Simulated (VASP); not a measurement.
These are modified Becke-Johnson potential (mBJ), VASP's PBE PAW potentials (set 64) (plane waves; VASP) values and carry that method's errors.

Input for VASP

### POSCAR
```
Si16
1.0
  0.0000000000   5.4686010916   5.4686010916
  5.4686010916   0.0000000000   5.4686010916
  5.4686010916   5.4686010916   0.0000000000
Si
16
direct
  0.0000000000   0.0000000000   0.0000000000
  0.1250000000   0.1250000000   0.1250000000
  0.0000000000   0.0000000000   0.5000000000
  0.1250000000   0.1250000000   0.6250000000
  0.0000000000   0.5000000000   0.0000000000
  0.1250000000   0.6250000000   0.1250000000
  0.0000000000   0.5000000000   0.5000000000
  0.1250000000   0.6250000000   0.6250000000
  0.5000000000   0.0000000000   0.0000000000
  0.6250000000   0.1250000000   0.1250000000
  0.5000000000   0.0000000000   0.5000000000
  0.6250000000   0.1250000000   0.6250000000
  0.5000000000   0.5000000000   0.0000000000
  0.6250000000   0.6250000000   0.1250000000
  0.5000000000   0.5000000000   0.5000000000
  0.6250000000   0.6250000000   0.6250000000
```

**INCAR**
```
SYSTEM=Si16
PREC=Accurate; ENCUT=400; LREAL=Auto
LASPH=.TRUE.
EDIFF=1E-6; NELM=200; ALGO=Normal
LMIXTAU=.TRUE.
ISMEAR=0; SIGMA=0.05
METAGGA=MBJ
ISIF=0
LWAVE=.FALSE.; LCHARG=.FALSE.
```

**KPOINTS**
```
Automatic mesh
0
Gamma
4 4 4
0 0 0
```

POTCAR, in this order: Si (PBE.64 set). Program: vasp_std. Read from the step before: WAVECAR.

The resulting files:

### OUTCAR
```
 ion  position               nearest neighbor table
   1  0.000  0.000  0.000-   2 2.37   4 2.37   6 2.37  10 2.37
   2  0.125  0.125  0.125-   1 2.37   3 2.37   5 2.37   9 2.37
   3  0.000  0.000  0.500-   2 2.37   4 2.37   8 2.37  12 2.37
   4  0.125  0.125  0.625-   1 2.37   3 2.37   7 2.37  11 2.37
   5  0.000  0.500  0.000-   2 2.37   6 2.37   8 2.37  14 2.37
   6  0.125  0.625  0.125-   1 2.37   5 2.37   7 2.37  13 2.37
   7  0.000  0.500  0.500-   4 2.37   6 2.37   8 2.37  16 2.37
   8  0.125  0.625  0.625-   3 2.37   5 2.37   7 2.37  15 2.37
   9  0.500  0.000  0.000-   2 2.37  10 2.37  12 2.37  14 2.37
  10  0.625  0.125  0.125-   1 2.37   9 2.37  11 2.37  13 2.37
  11  0.500  0.000  0.500-   4 2.37  10 2.37  12 2.37  16 2.37
  12  0.625  0.125  0.625-   3 2.37   9 2.37  11 2.37  15 2.37
  13  0.500  0.500  0.000-   6 2.37  10 2.37  14 2.37  16 2.37
  14  0.625  0.625  0.125-   5 2.37   9 2.37  13 2.37  15 2.37
  15  0.500  0.500  0.500-   8 2.37  12 2.37  14 2.37  16 2.37
  16  0.625  0.625  0.625-   7 2.37  11 2.37  13 2.37  15 2.37
  LATTYP: Found a face centered cubic cell.
 ALAT       =    10.9372021832
 Subroutine PRICEL returns following result:
  LATTYP: Found a face centered cubic cell.
 ALAT       =     5.4686010916
 Subroutine GETGRP returns: Found 48 space group operations
The static configuration has the point symmetry T_d .
 The point group associated with its full space group is O_h .
...
```

File OSZICAR:
```
       N       E                     dE             d eps       ncg     rms          rms(c)
DAV:   1     0.383577088363E+03    0.38358E+03   -0.14937E+01   656   0.235E+01    0.760E+00
DAV:   2     0.384206903647E+03    0.62982E+00   -0.28928E+00   656   0.790E+00    0.441E+00
DAV:   3     0.385944450686E+03    0.17375E+01   -0.17035E-01   759   0.179E+00    0.215E+00
DAV:   4     0.387764362079E+03    0.18199E+01   -0.42032E-01   657   0.274E+00    0.512E-01
DAV:   5     0.387906054106E+03    0.14169E+00   -0.26017E-01   656   0.235E+00    0.355E-01
DAV:   6     0.388105487955E+03    0.19943E+00   -0.71021E-02   656   0.134E+00    0.184E-01
DAV:   7     0.388247098477E+03    0.14161E+00   -0.17038E-02   676   0.761E-01    0.105E-01
DAV:   8     0.388367154897E+03    0.12006E+00   -0.37514E-03   690   0.343E-01    0.220E-02
DAV:   9     0.388409605381E+03    0.42450E-01   -0.10685E-03   675   0.194E-01    0.322E-02
DAV:  10     0.388413024462E+03    0.34191E-02   -0.62157E-04   675   0.108E-01    0.169E-02
DAV:  11     0.388417226806E+03    0.42023E-02   -0.14189E-04   693   0.589E-02    0.576E-03
DAV:  12     0.388417807947E+03    0.58114E-03   -0.10694E-05   725   0.143E-02    0.426E-03
DAV:  13     0.388421411360E+03    0.36034E-02   -0.58005E-06   709   0.155E-02    0.182E-03
DAV:  14     0.388419777173E+03   -0.16342E-02   -0.38122E-06   627   0.790E-03    0.834E-04
DAV:  15     0.388421215681E+03    0.14385E-02   -0.82512E-07   379   0.440E-03    0.174E-03
DAV:  16     0.388419807049E+03   -0.14086E-02   -0.17080E-07   355   0.166E-03    0.346E-04
DAV:  17     0.388420777700E+03    0.97065E-03   -0.16667E-07   355   0.156E-03    0.122E-03
DAV:  18     0.388419969213E+03   -0.80849E-03   -0.52600E-08   355   0.962E-04    0.198E-04
DAV:  19     0.388419954433E+03   -0.14780E-04   -0.19685E-08   352   0.628E-04    0.202E-04
DAV:  20     0.388419651645E+03   -0.30279E-03   -0.51305E-09   352   0.333E-04    0.815E-05
DAV:  21     0.388419673821E+03    0.22176E-04   -0.54955E-09   352   0.341E-04    0.315E-05
DAV:  22     0.388419641099E+03   -0.32722E-04   -0.71128E-10   352   0.114E-04    0.162E-05
DAV:  23     0.388419640166E+03   -0.93236E-06   -0.24116E-10   352   0.614E-05
   1 F= 0.38841964E+03 E0= 0.38841964E+03  d E =-.168396E-12
```

### OUTCAR
```
------------------------ aborting loop because EDIFF is reached ----------------------------------------
  volume of cell :      327.08
      direct lattice vectors                 reciprocal lattice vectors
     0.000000000  5.468601092  5.468601092    -0.091431061  0.091431061  0.091431061
     5.468601092  0.000000000  5.468601092     0.091431061 -0.091431061  0.091431061
     5.468601092  5.468601092  0.000000000     0.091431061  0.091431061 -0.091431061
 POSITION                                       TOTAL-FORCE (eV/Angst)
 -----------------------------------------------------------------------------------
      0.00000      0.00000      0.00000        -0.000000     -0.000000     -0.000000
      1.36715      1.36715      1.36715         0.000000      0.000000      0.000000
      2.73430      2.73430      0.00000        -0.000000      0.000000     -0.000000
      4.10145      4.10145      1.36715         0.000000     -0.000000      0.000000
      2.73430      0.00000      2.73430        -0.000000     -0.000000     -0.000000
      4.10145      1.36715      4.10145         0.000000      0.000000      0.000000
      5.46860      2.73430      2.73430        -0.000000     -0.000000     -0.000000
      6.83575      4.10145      4.10145         0.000000      0.000000      0.000000
      0.00000      2.73430      2.73430        -0.000000      0.000000     -0.000000
      1.36715      4.10145      4.10145         0.000000     -0.000000      0.000000
      2.73430      5.46860      2.73430        -0.000000      0.000000     -0.000000
      4.10145      6.83575      4.10145         0.000000     -0.000000      0.000000
      2.73430      2.73430      5.46860        -0.000000     -0.000000     -0.000000
      4.10145      4.10145      6.83575         0.000000      0.000000      0.000000
      5.46860      5.46860      5.46860        -0.000000      0.000000     -0.000000
      6.83575      6.83575      6.83575         0.000000      0.000000      0.000000
 -----------------------------------------------------------------------------------
    total drift:                               -0.000026     -0.000026     -0.000026
  FREE ENERGIE OF THE ION-ELECTRON SYSTEM (eV)
  ---------------------------------------------------
  free  energy   TOTEN  =       388.4196401665 eV

  energy  without entropy=      388.4196401665  energy(sigma->0) =      388.41964017

     CMBJ =    1.0000

     CMBJA=   -0.0120

     CMBJB=    1.0230

     CMBJE=    0.5000

    CMBJ =    1.1312
```
(Selected blocks of OUTCAR.)

**OUTCAR**
```
 val. band max:        5.1386316378   @ k =   0.0000   0.0000   0.0000

 cond. band min:       6.4667521153   @ k =   0.2500   0.2500   0.0000


 Fermi energy:         5.3772699140

 k-point     1 :       0.0000    0.0000    0.0000
  band No.  band energies     occupation
      1      -6.4881      2.00000
      2      -4.2389      2.00000
      3      -4.2389      2.00000
      4      -4.2389      2.00000
      5      -4.2389      2.00000
      6      -2.4416      2.00000
      7      -2.4416      2.00000
      8      -2.4416      2.00000
      9      -2.4415      2.00000
     10      -2.4415      2.00000
     11      -2.4415      2.00000
     12      -1.5014      2.00000
     13      -1.5013      2.00000
     14      -1.5013      2.00000
     15      -1.5013      2.00000
     16       2.4688      2.00000
     17       2.4688      2.00000
     18       2.4688      2.00000
     19       2.4688      2.00000
     20       2.4688      2.00000
     21       2.4688      2.00000
     22       4.0135      2.00000
     23       4.0135      2.00000
     24       4.0135      2.00000
     25       4.0135      2.00000
     26       4.0135      2.00000
     27       4.0135      2.00000
     28       4.0135      2.00000
     29       4.0135      2.00000
     30       5.1386      2.00000
     31       5.1386      2.00000
     32       5.1386      2.00000
     33       6.5930      0.00000
     34       6.5930      0.00000
     35       6.5930      0.00000
     36       6.5930      0.00000
     37       6.5930      0.00000
     38       6.5930      0.00000
     39       7.2843      0.00000
     40       7.2844      0.00000
     41       7.2844      0.00000

 k-point     2 :       0.2500    0.0000    0.0000
  band No.  band energies     occupation
      1      -6.2889      2.00000
      2      -4.8441      2.00000
      3      -4.1495      2.00000
      4      -4.1495      2.00000
      5      -4.1495      2.00000
      6      -3.2781      2.00000
      7      -3.2781      2.00000
...
```

mBJ is a potential without an energy functional, so only the levels count.

The cell is a supercell. The cell's shape comes from a PBE relaxation.
